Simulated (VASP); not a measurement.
LaP in VASP 6.6.1, single-point calculation

INCAR

```
LWAVE = .FALSE.
ISMEAR = -1
IBRION = -1
ISIF = 2
ALGO = Normal
METAGGA = R2SCAN
NBANDS = 48
LREAL = Auto
ENCUT = 520
EDIFF = 0.001
SIGMA = 0.02
LCHARG = .FALSE.
NSW = 0
LASPH = .TRUE.
PREC = Accurate
NELM = 120
```

KPOINTS

```
KPOINTS created by Atomic Simulation Environment
0
Gamma
8 8 8
0 0 0
```

POSCAR

```
La P
 1.0000000000000000
     0.0000000000000000    3.0526313228999999    3.0526313228999999
     3.0526313228999999    0.0000000000000000    3.0526313228999999
     3.0526313228999999    3.0526313228999999    0.0000000000000000
 La  P
   1   1
Cartesian
  0.0000000000000000  0.0000000000000000  0.0000000000000000
  3.0526313228999999  3.0526313228999999  3.0526313228999999
```

The recommended PBE PAW datasets give the neutral cell 16 valence electrons.

Command

```
mpirun -np 1 vasp_std
```

OSZICAR

```
N       E                     dE             d eps       ncg     rms          rms(c)
DAV:   1     0.602610362017E+02    0.60261E+02   -0.46626E+03  4184   0.433E+02
DAV:   2    -0.389443199773E+02   -0.99205E+02   -0.86603E+02  3544   0.106E+02
DAV:   3    -0.463263079281E+02   -0.73820E+01   -0.69253E+01  3288   0.261E+01
DAV:   4    -0.466222604563E+02   -0.29595E+00   -0.29270E+00  3704   0.502E+00
DAV:   5    -0.466296073045E+02   -0.73468E-02   -0.73410E-02  3848   0.694E-01    0.467E+00
DAV:   6    -0.423342614258E+02    0.42953E+01   -0.67307E-01  4232   0.256E+00    0.319E+00
DAV:   7    -0.423656610419E+02   -0.31400E-01   -0.13868E-01  4056   0.154E+00    0.157E+00
DAV:   8    -0.423787556148E+02   -0.13095E-01   -0.16556E-02  4496   0.935E-01    0.850E-01
DAV:   9    -0.423736022330E+02    0.51534E-02   -0.10374E-02  4168   0.431E-01    0.200E-01
DAV:  10    -0.423734049570E+02    0.19728E-03   -0.13609E-03  4152   0.116E-01
   1 F= -.42373405E+02 E0= -.42373382E+02  d E =-.468656E-04
```

From OUTCAR

```
k-points           NKPTS =     29   k-points in BZ     NKDIM =     29   number of bands    NBANDS=     48

   NELECT =      16.0000    total number of electrons

   dimension x,y,z NGX =    32 NGY =   32 NGZ =   32
   dimension x,y,z NGXF=    64 NGYF=   64 NGZF=   64

  energy-cutoff  :      520.00
  volume of cell :       56.89
      direct lattice vectors                 reciprocal lattice vectors
     0.000000000  3.052631323  3.052631323    -0.163793117  0.163793117  0.163793117
     3.052631323  0.000000000  3.052631323     0.163793117 -0.163793117  0.163793117
     3.052631323  3.052631323  0.000000000     0.163793117  0.163793117 -0.163793117

 k-points in reciprocal lattice and weights: KPOINTS created by Atomic Simulation Env
   0.00000000  0.00000000  0.00000000       0.002
   0.12500000  0.00000000  0.00000000       0.016
   0.25000000  0.00000000  0.00000000       0.016
   0.37500000  0.00000000  0.00000000       0.016
   0.50000000  0.00000000  0.00000000       0.008
   0.12500000  0.12500000  0.00000000       0.012
   0.25000000  0.12500000  0.00000000       0.047
   0.37500000  0.12500000  0.00000000       0.047
   ...

 E-fermi :   6.2209

 k-point     1 :       0.0000    0.0000    0.0000
  band No.  band energies     occupation
      1     -26.9224      2.00000
      2     -10.0114      2.00000
      3     -10.0114      2.00000
      4     -10.0114      2.00000
      5      -3.4335      2.00000
      6       6.1436      1.95904
      7       6.1436      1.95904
      8       6.1436      1.95904
      9       8.1323      0.00000
     10       8.1323      0.00000
     11       8.1323      0.00000
     12       8.8998      0.00000
     13       8.8998      0.00000
     14       9.1022      0.00000
     15       9.6443      0.00000
     16       9.6443      0.00000
     17       9.6443      0.00000
     18      10.2913      0.00000
     19      10.2913      0.00000
     20      10.2913      0.00000
     21      10.7421      0.00000
     22      15.3527      0.00000
     23      20.4180      0.00000
     24      20.4180      0.00000
     25      20.4180      0.00000
     26      24.0419      0.00000
     27      24.0419      0.00000
     28      24.0419      0.00000
     29      24.8858      0.00000
     30      24.8858      0.00000
     31      29.8470      0.00000
     32      29.8470      0.00000
     33      29.9267      0.00000
     34      30.7413      0.00000
     35      30.7413      0.00000
     36      30.7413      0.00000
     37      31.0660      0.00000
     38      31.0660      0.00000
     39      31.0661      0.00000
     40      33.6699      0.00000
     41      33.6699      0.00000
     42      33.6699      0.00000
     43      41.5225      0.00000
     44      41.5225      0.00000
     45      41.5227      0.00000
     46      42.5399      0.00000
     47      42.5467      0.00000
     48      42.5727      0.00000

 ...

  Total       -0.5858754     -0.5858754     -0.5858754      0.0000000     -0.0000000      0.0000000
  in kB      -16.4991965    -16.4991965    -16.4991965      0.0000000     -0.0000000      0.0000000
  external PRESSURE =     -16.4991965 kB  Pullay stress =       0.0000000 kB

 POSITION                                       TOTAL-FORCE (eV/Angst)
 -----------------------------------------------------------------------------------
      0.00000      0.00000      0.00000        -0.000000      0.000000      0.000000
      3.05263      3.05263      3.05263         0.000000      0.000000      0.000000
 -----------------------------------------------------------------------------------
    total drift:                                0.000000      0.000000      0.000000

  FREE ENERGIE OF THE ION-ELECTRON SYSTEM (eV)
  ---------------------------------------------------
  free  energy   TOTEN  =       -42.3734049570 eV

  energy  without entropy=      -42.3733580914  energy(sigma->0) =      -42.37338152
```

It converged. Results: gap between bands v and c on the k mesh 0.15 eV; least direct gap on the k mesh 0.42 eV; pressure -1.6 GPa. Band v is the last that the valence electrons fill when counted band by band, and c is the next.

On sound settings r²SCAN gives a gap of 0.15 eV on its mesh and a pressure of -1.4 GPa for the intended cell.

The run took about 2.5 min on one core of a shared host (Intel Xeon Platinum 8488C) and held 0.2 GiB at most.
